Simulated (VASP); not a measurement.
# MgS in VASP: single point with PBE

Aim: the single point of MgS with PBE.

All numbers are computed with VASP 6.6.1; they aren't measurements. Logs are shortened: lines on timing, memory, paths and dates and some standing lists are left out, and cuts for length are marked.

## (1) The cell of the first run

The typed cell holds 4 atoms: a = 3.698 Å, b = 3.698 Å, c = 5.230 Å, α = 90.00°, β = 90.00°, γ = 90.00°.

## (2) Single point, PBE

Contents of INCAR:

```
PREC = Accurate
ENCUT = 520
EDIFF = 1E-7
ISMEAR = 0
SIGMA = 0.01
LREAL = False
LASPH = True
NELM = 60
ALGO = Normal
ISIF = 2
LWAVE = False
LCHARG = False
GGA = PE
NBANDS = 16
```

Contents of KPOINTS:

```
regular mesh
0
Gamma
  6 6 6
```

Contents of POSCAR:

```
MgS
1.0
    3.6980000000      0.0000000000      0.0000000000
    0.0000000000      3.6980000000      0.0000000000
    0.0000000000      0.0000000000      5.2301667724
S Mg
2 2
Direct
    0.0000000000      0.0000000000      0.0000000000
    0.5000000000      0.5000000000      0.5000000000
    0.5000000000      0.5000000000      0.0000000000
    0.0000000000      0.0000000000      0.5000000000
```

Potentials or basis: VASP PAW PBE potentials, release 64 (S, Mg).

Run with:

```sh
$ cat potpaw_PBE.64/S/POTCAR potpaw_PBE.64/Mg/POTCAR > POTCAR
$ mpirun -np 1 vasp_std > vasp.out
```

OUTCAR:

```text
PREC = Accurate
   ENCUT = 520
   EDIFF = 1E-7
   ISMEAR = 0
   LREAL = False
   LASPH = True
   NELM = 60
   ISIF = 2
   GGA = PE

 ion  position               nearest neighbor table
   1  0.000  0.000  0.000-   3 2.61   3 2.61   3 2.61   3 2.61   4 2.62   4 2.62
   2  0.500  0.500  0.500-   4 2.61   4 2.61   4 2.61   4 2.61   3 2.62   3 2.62
   3  0.500  0.500  0.000-   1 2.61   1 2.61   1 2.61   1 2.61   2 2.62   2 2.62
   4  0.000  0.000  0.500-   2 2.61   2 2.61   2 2.61   2 2.61   1 2.62   1 2.62

  LATTYP: Found a simple tetragonal cell.
 ALAT       =     3.6980000000
 C/A-ratio  =     1.4143230861

  Lattice vectors:

 A1 = (   3.6980000000,   0.0000000000,   0.0000000000)
 A2 = (   0.0000000000,   3.6980000000,   0.0000000000)
 A3 = (   0.0000000000,   0.0000000000,   5.2301667724)

Analysis of symmetry for initial positions (statically):
=====================================================================
 Subroutine PRICEL returns following result:

  LATTYP: Found a body centered tetragonal cell.
 ALAT       =     3.6980000000
 C/A-ratio  =     1.4143230861

  Lattice vectors:

 A1 = (   1.8490000000,  -1.8490000000,  -2.6150833862)
 A2 = (  -1.8490000000,   1.8490000000,  -2.6150833862)
 A3 = (   1.8490000000,   1.8490000000,   2.6150833862)

   2 primitive cells build up your supercell.

 Routine SETGRP: Setting up the symmetry group for a
 simple tetragonal supercell.

 Subroutine GETGRP returns: Found 16 space group operations
 (whereof 16 operations were pure point group operations)
 out of a pool of 16 trial point group operations.

The static configuration has the point symmetry D_4h.

Analysis of symmetry for dynamics (positions and initial velocities):
=====================================================================
 Subroutine PRICEL returns following result:

  LATTYP: Found a body centered tetragonal cell.
 ALAT       =     3.6980000000
 C/A-ratio  =     1.4143230861

  Lattice vectors:

 A1 = (   1.8490000000,  -1.8490000000,  -2.6150833862)
 A2 = (  -1.8490000000,   1.8490000000,  -2.6150833862)
 A3 = (   1.8490000000,   1.8490000000,   2.6150833862)

   2 primitive cells build up your supercell.

 Routine SETGRP: Setting up the symmetry group for a
 simple tetragonal supercell.

 Subroutine GETGRP returns: Found 16 space group operations
 (whereof 16 operations were pure point group operations)
 out of a pool of 16 trial point group operations.

The dynamic configuration has the point symmetry D_4h.

 Subroutine INISYM returns: Found 16 space group operations
 (whereof 16 operations are pure point group operations),
 and found     2 'primitive' translations

----------------------------------------------------------------------------------------

                                     Primitive cell

  volume of cell :      35.7618

  direct lattice vectors                    reciprocal lattice vectors
     1.849000000 -1.849000000 -2.615083386     0.270416441  0.000000000 -0.191198492
    -1.849000000  1.849000000 -2.615083386     0.000000000  0.270416441 -0.191198492
     1.849000000  1.849000000  2.615083386     0.270416441  0.270416441  0.000000000

  length of vectors
     3.698143199  3.698143199  3.698143199     0.331182601  0.331182601  0.382426599

  position of ions in fractional coordinates (direct lattice)
     0.000000000  0.000000000  0.000000000
     0.500000000  0.500000000  0.000000000

  ion indices of the primitive-cell ions
   primitive index   ion index
                 1           1
                 2           4

----------------------------------------------------------------------------------------

 KPOINTS: regular mesh

Automatic generation of k-mesh.
 Grid dimensions read from file:
 generate k-points for:    6    6    6

 Generating k-lattice:

  Cartesian coordinates                     Fractional coordinates (reciprocal lattice)
     0.045069407  0.000000000  0.000000000     0.166666667  0.000000000  0.000000000
     0.000000000  0.045069407  0.000000000     0.000000000  0.166666667  0.000000000
     0.000000000  0.000000000  0.031866415     0.000000000  0.000000000  0.166666667

  Length of vectors
     0.045069407  0.045069407  0.031866415

  Shift w.r.t. Gamma in fractional coordinates (k-lattice)
     0.000000000  0.000000000  0.000000000

 Subroutine IBZKPT returns following result:
 ===========================================

 Found     40 irreducible k-points:

 Following reciprocal coordinates:
            Coordinates               Weight
  0.000000  0.000000  0.000000      1.000000
  0.166667  0.000000  0.000000      4.000000
  0.333333  0.000000  0.000000      4.000000
  0.500000  0.000000  0.000000      2.000000
  0.166667  0.166667  0.000000      4.000000
  0.333333  0.166667  0.000000      8.000000
[... 16 lines left out ...]
  0.333333  0.000000  0.333333      8.000000
  0.500000  0.000000  0.333333      4.000000
 [... further k-points ...]
   k-points           NKPTS =     40   k-points in BZ     NKDIM =     40   number of bands    NBANDS=     16
   number of dos      NEDOS =    301   number of ions     NIONS =      4
   total plane-waves  NPLWV =  31360
   dimension x,y,z NGX =    28 NGY =   28 NGZ =   40
   dimension x,y,z NGXF=    56 NGYF=   56 NGZF=   80
   ions per type =               2   2
   NGX,Y,Z   is equivalent  to a cutoff of  12.59, 12.59, 12.71 a.u.
   NGXF,Y,Z  is equivalent  to a cutoff of  25.18, 25.18, 25.43 a.u.
 SYSTEM =  unknown system
   PREC   = accura    normal or accurate (medium, high low for compatibility)
   ISTART =      0    job   : 0-new  1-cont  2-samecut
   ICHARG =      2    charge: 1-file 2-atom 10-const
   ISPIN  =      1    spin polarized calculation?
   LNONCOLLINEAR =      F non collinear calculations
   LSORBIT =      F    spin-orbit coupling
   LASPH  =      T    aspherical Exc in radial PAW
   ENCUT  =  520.0 eV  38.22 Ry    6.18 a.u.   6.88  6.88  9.72*2*pi/ulx,y,z
   NELM   =     60;   NELMIN=  2; NELMDL= -5     # of ELM steps
   EDIFF  = 0.1E-06   stopping-criterion for ELM
   LREAL  =      F    real-space projection
   EDIFFG = 0.1E-05   stopping-criterion for IOM
   NSW    =      0    number of steps for IOM
   IBRION =     -1    ionic relax: 0-MD 1-quasi-New 2-CG
   NFREE  =      0    steps in history (QN), initial steepest desc. (CG)
   ISIF   =      2    stress and relaxation
   ISYM   =      2    0-nonsym 1-usesym 2-fastsym
   POTIM  = 0.5000    time-step for ionic-motion
   TEBEG  =    0.0;   TEEND  =   0.0 temperature during run
   PSTRESS=    0.0 pullay stress
   NELECT =      16.0000    total number of electrons
   NUPDOWN=      -1.0000    fix difference up-down
   EMIN   =  10.00;   EMAX   =-10.00  energy-range for DOS
   EFERMI =   0.00;   METHOD = LEGACY
   ISMEAR =     0;   SIGMA  =   0.01  broadening in eV -4-tet -1-fermi 0-gaus
   EFERMI_NEDOS =   21; number of points for ismear=-14 and -15
   IALGO  =     38    algorithm
   IMIX   =      4    mixing-type and parameters
     AMIX     =   0.40;   BMIX     =  1.00
     AMIX_MAG =   1.60;   BMIX_MAG =  1.00
  volume/ion in A,a.u.               =      17.88       120.67
  Fermi-wavevector in a.u.,A,eV,Ry     =   0.993799  1.878007 13.437599  0.987636
  Thomas-Fermi vector in A             =   2.125705
   LORBIT       =      0    0 simple, 1 ext, 2 COOP (PROOUT), +10 PAW based schemes
   GGA     = PE    functional components
   LHFCALC =     F    Hartree Fock is set to
   AEXX    =    0.0000 exact exchange contribution
   IVDW    =     0    specifies the selected vdW correction
   LEPSILON=     F    determine dielectric tensor
   LRPA    =     F    only Hartree local field effects (RPA)
 non-spin polarized calculation
 Gauss-broadening in eV      SIGMA  =   0.01
  energy-cutoff  :      520.00
  volume of cell :       71.52
 maximum number of plane-waves:      1964
 NGX is ok and might be reduce to    28
   NGX = 13   NGY = 13   NGZ = 19

 number of electron      16.0000007 magnetization

 Free energy of the ion-electron system (eV)
  ---------------------------------------------------
  ext. energy  EPLUGINS =         0.00000000
  ---------------------------------------------------
  free energy    TOTEN  =       -17.00445641 eV

  energy without entropy =      -17.00445641  energy(sigma->0) =      -17.00445641

 E-fermi :   3.6993     XC(G=0):  -9.6251

 val. band max:        3.5906342825   @ k =   0.0000   0.0000   0.0000
 cond. band min:       6.3319190888   @ k =   0.5000   0.5000   0.0000
 fundamental gap:      2.7412848063
 Fermi energy:         3.6993006731

 k-point     1 :       0.0000    0.0000    0.0000
  band No.  band energies     occupation
      1      -8.9903      2.00000
      2      -7.3645      2.00000
      3      -0.5230      2.00000
      4       1.9425      2.00000
      5       1.9425      2.00000
      6       3.5905      2.00000
[... 8 lines left out ...]
     15      13.9220      0.00000
     16      13.9230      0.00000

 k-point     2 :       0.1667    0.0000    0.0000
  band No.  band energies     occupation
      1      -8.8162      2.00000
      2      -7.3521      2.00000
      3      -0.3017      2.00000
      4       1.0723      2.00000
      5       2.0879      2.00000
      6       2.4979      2.00000
[... 8 lines left out ...]
     15      12.7052      0.00000
     16      13.7050      0.00000

 k-point     3 :       0.3333    0.0000    0.0000
  band No.  band energies     occupation
      1      -8.3524      2.00000
      2      -7.4312      2.00000
      3       0.0278      2.00000
      4       0.3388      2.00000
      5       0.9133      2.00000
      6       2.4106      2.00000
[... 8 lines left out ...]
     15      12.4423      0.00000
     16      12.7059      0.00000

 k-point     4 :       0.5000    0.0000    0.0000
  band No.  band energies     occupation
      1      -7.7940      2.00000
      2      -7.7940      2.00000
      3      -0.0496      2.00000
      4      -0.0496      2.00000
      5       1.3115      2.00000
      6       1.3115      2.00000
[... 8 lines left out ...]
     15      11.5081      0.00000
     16      11.5081      0.00000

 k-point     5 :       0.1667    0.1667    0.0000
  band No.  band energies     occupation
      1      -8.6498      2.00000
      2      -7.3324      2.00000
      3      -0.0861      2.00000
      4       1.0660      2.00000
      5       1.4182      2.00000
      6       2.0711      2.00000
[... 8 lines left out ...]
     15      12.6527      0.00000
     16      12.6773      0.00000

 k-point     6 :       0.3333    0.1667    0.0000
  band No.  band energies     occupation
      1      -8.2106      2.00000
      2      -7.3826      2.00000
      3       0.1121      2.00000
      4       0.5325      2.00000
      5       0.8055      2.00000
      6       1.7901      2.00000
[... 8 lines left out ...]
     15      12.5095      0.00000
     16      13.1918      0.00000
[... 267 lines left out ...]
 k-point    21 :       0.0000    0.0000    0.3333
  band No.  band energies     occupation
      1      -8.6498      2.00000
      2      -7.8523      2.00000
      3       0.2447      2.00000
      4       2.0712      2.00000
      5       2.2716      2.00000
      6       2.2716      2.00000
[... 8 lines left out ...]
     15      12.6529      0.00000
     16      13.1974      0.00000

 k-point    22 :       0.1667    0.0000    0.3333
  band No.  band energies     occupation
      1      -8.4976      2.00000
      2      -7.7730      2.00000
      3      -0.0119      2.00000
      4       1.1762      2.00000
      5       1.9096      2.00000
      6       2.3917      2.00000
[... 8 lines left out ...]
     15      12.1399      0.00000
     16      13.0751      0.00000

 k-point    23 :       0.3333    0.0000    0.3333
  band No.  band energies     occupation
      1      -8.1153      2.00000
      2      -7.6478      2.00000
      3      -0.7539      2.00000
      4      -0.1913      2.00000
      5       2.0403      2.00000
      6       2.6947      2.00000
[... 8 lines left out ...]
     15      12.7954      0.00000
     16      12.9415      0.00000

 k-point    24 :       0.5000    0.0000    0.3333
  band No.  band energies     occupation
      1      -7.7416      2.00000
      2      -7.7416      2.00000
      3      -0.9659      2.00000
      4      -0.9659      2.00000
      5       2.6489      2.00000
      6       2.6489      2.00000
[... 8 lines left out ...]
     15      13.6708      0.00000
     16      13.6708      0.00000

 [... further k-points ...]
[... 5 lines left out ...]
  --------------------------------------------------------------------------------------
  -------------------------------------------------------------------------------------
  Total       -0.1234295     -0.1234295     -0.1438995      0.0000000      0.0000000     -0.0000000
  in kB       -2.7649050     -2.7649050     -3.2234460      0.0000000      0.0000000     -0.0000000
  external PRESSURE =      -2.9177520 kB  Pullay stress =       0.0000000 kB

 VOLUME and BASIS-vectors are now :
 -----------------------------------------------------------------------------
  energy-cutoff  :      520.00
  volume of cell :       71.52
      direct lattice vectors                 reciprocal lattice vectors
     3.698000000  0.000000000  0.000000000     0.270416441  0.000000000  0.000000000
     0.000000000  3.698000000  0.000000000     0.000000000  0.270416441  0.000000000
     0.000000000  0.000000000  5.230166772     0.000000000  0.000000000  0.191198492

 POSITION                                       TOTAL-FORCE (eV/Angst)
 -----------------------------------------------------------------------------------
      0.00000      0.00000      0.00000        -0.000000     -0.000000      0.000000
      1.84900      1.84900      2.61508         0.000000      0.000000     -0.000000
      1.84900      1.84900      0.00000        -0.000000     -0.000000      0.000000
      0.00000      0.00000      2.61508        -0.000000     -0.000000      0.000000
 -----------------------------------------------------------------------------------
    total drift:                               -0.000000      0.000000      0.000000

  FREE ENERGIE OF THE ION-ELECTRON SYSTEM (eV)
  ---------------------------------------------------
  free  energy   TOTEN  =       -17.0044564097 eV

  energy  without entropy=      -17.0044564097  energy(sigma->0) =      -17.00445641
```

It took 21 s on 1 thread of Intel Xeon Platinum 8559C (Emerald Rapids), shared host; peak memory 0.19 GiB.

Results:

- Free energy: -17.0045 eV
- Pressure: -0.3 GPa
- Band gap on the k mesh: 2.74 eV

Levels at points of the mesh, in eV from the valence-band top:
```tsv
k point	band 4	band 5	band 6	band 7	band 8	band 9	band 10	band 11	band 12	band 13
(0.00, 0.00, 0.00)	-1.65	-1.65	0.00	0.00	0.00	2.74	3.59	4.44	7.96	7.96
(0.50, 0.00, 0.00)	-3.64	-2.28	-2.28	-0.61	-0.61	5.66	5.66	7.47	7.47	7.86
(0.50, 0.50, 0.00)	-4.11	-1.65	-1.65	-1.65	-1.65	2.74	2.74	4.44	4.44	11.85
(0.00, 0.00, 0.50)	-2.52	-0.95	-0.95	-0.95	-0.95	4.94	4.94	5.66	5.66	8.12
(0.50, 0.00, 0.50)	-4.75	-0.57	-0.57	-0.57	-0.57	4.53	4.53	6.89	6.89	6.89
(0.50, 0.50, 0.50)	-3.16	-3.16	-3.16	-2.32	-2.32	5.19	5.19	7.93	7.93	7.93
```
